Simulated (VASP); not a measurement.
Consider the following.

```
K2S
1.0
    0.00000     3.66935     3.64217
    3.62816     0.00000     3.64217
    3.62816     3.66935     0.00000
K S
2 1
Direct
  0.25000   0.25000   0.25000
  0.75000   0.75000   0.75000
  0.99120   0.00880   0.00880
```

The numbers are results of PBE GGA, VASP's PBE PAW potentials (set 64) (plane waves; VASP), not measurements. Run with 400 eV cut-off, 5×5×5 Γ-centred mesh, Gaussian smearing of 0.050 eV, potentials K_sv S.

### Question
Give the stress tensor in GPa (positive for a compressed cell).

### Answer

```
1.64  0.00  0.00
0.00  1.41  0.00
0.00  0.00  1.59
```
The pressure is its mean diagonal, 1.55 GPa.

The compound is K2S in the antifluorite structure. The cell was not relaxed at this level, atoms are displaced from their ideal sites.
